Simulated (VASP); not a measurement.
Given:

```xyz
4
Lattice="0.0000 4.2276 4.2276 4.2276 0.0000 4.2276 4.2276 4.2276 0.0000" Properties=species:S:1:pos:R:3 pbc="T T T"
K      4.2276     4.2276     4.2276
K      6.3413     6.3413     6.3413
K      2.1138     2.1138     2.1138
Sb     0.0000     0.0000     0.0000
```

These are PBEsol GGA, VASP's PBE PAW potentials (set 64) (plane waves; VASP) values and carry that method's errors. Numerical set-up: 300 eV cut-off, 7×7×7 Γ-centred mesh, Gaussian smearing of 0.010 eV, potentials K_sv Sb.

Unless said otherwise, spin-orbit coupling is left out, though it shifts the bands of the heavy elements here.

Task: Give the energies of bands 14 to 19 at the high-symmetry points, in eV from the valence-band maximum.

Result: 
| band | Γ | X | U | L | W |
|---|---|---|---|---|---|
| 14 | 0.00 | -1.08 | -0.88 | -1.25 | -0.68 |
| 15 | 0.00 | -0.06 | -0.58 | -0.10 | -0.68 |
| 16 | 0.00 | -0.06 | -0.08 | -0.10 | -0.28 |
| 17 | 0.74 | 1.53 | 1.92 | 2.46 | 2.00 |
| 18 | 2.87 | 2.12 | 2.82 | 3.47 | 3.36 |
| 19 | 2.87 | 4.45 | 4.16 | 3.47 | 3.36 |

The gap is direct, 0.74 eV, from the valence maximum at Γ to the conduction minimum at Γ.

The structure comes from a computed database's K3Sb entry (Fm-3m); how it stands against other phases isn't given here. The cell was not relaxed at this level.
